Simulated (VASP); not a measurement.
Crystal: Mg2TeS.

```
Mg Te S
1.0
     3.75710    0.00000    0.00000
    -1.87855    3.25374    0.00000
     0.00000    0.00000   14.00095
Mg Te S
4 2 2
Cartesian
  1.8785 1.0846 12.8206
  0.0000 2.1692 5.8201
  1.8785 1.0846 8.1809
  0.0000 2.1692 1.1804
  0.0000 0.0000 7.0005
  0.0000 0.0000 0.0000
  0.0000 2.1692 3.5002
  1.8785 1.0846 10.5007
```

The cell was built by a generator and needn't be a form met in nature.

| Property | Result |
| --- | --- |
| Program | VASP 6.6.1 |
| Task | relaxation of cell and atoms |
| Functional | PBE |
| Potentials or basis | VASP PAW PBE potentials, release 64 (Mg, Te, S) |
| Cutoff | 520 eV |
| k mesh | 4 × 4 × 1 |
| Occupations | gaussian, width 0.15 eV |
| Spin | no spin polarisation |

At the start: pressure 25.6 GPa; volume 21.39 Å³/atom.

**Question.** How do energy, volume and symmetry change on relaxing?

**Answer.** Over 13 steps the energy falls by 886.2 meV/atom and the volume is 31.66 Å³/atom (+48.0 %); space group P6_3/mmc (No. 194, to 0.05 Å).

Step by step:
```csv
step,energy change (eV),largest force (eV/Å),pressure (GPa),volume (Å³)
1,0.0000,4.3428,25.60,171.16
2,-6.9607,0.5644,-1.97,269.52
3,-6.9712,0.7662,-1.11,258.74
4,-6.9752,0.7374,-1.06,260.73
5,-6.9745,0.6578,-1.29,265.10
6,-6.9766,0.6960,-1.30,262.96
7,-7.0222,0.3258,0.78,255.34
8,-7.0587,0.1474,-0.13,258.26
9,-7.0692,0.1226,-0.07,257.03
10,-7.0869,0.0365,0.20,253.32
11,-7.0879,0.0060,0.28,252.15
12,-7.0869,0.1213,-0.18,254.93
13,-7.0895,0.0504,0.02,253.26
```

Final structure:
```
CELL_PARAMETERS angstrom
4.40509 0.00000 0.00000
-2.20255 3.81492 0.00000
0.00000 0.00000 15.07028
ATOMIC_POSITIONS crystal
Mg 0.66667 0.33333 0.89727
Mg 0.33333 0.66667 0.39727
Mg 0.66667 0.33333 0.60273
Mg 0.33333 0.66667 0.10273
Te 0.00000 0.00000 0.50000
Te 0.00000 0.00000 0.00000
S 0.33333 0.66667 0.25000
S 0.66667 0.33333 0.75000
```

Caveat: the k mesh is coarse (spacing up to 0.48 Å⁻¹), so the values aren't converged; the volume moved by over 15 % at a fixed basis, so the end points are rough.

Time and hardware: the PBE cell relaxation behind this (8 atoms in its input) needed 84 s (wall time) on one MPI rank of AMD EPYC 9R45 (Zen 5). Command: `mpirun -np 1 vasp_std > vasp.out`. The host was shared with other jobs, which can slow a run.
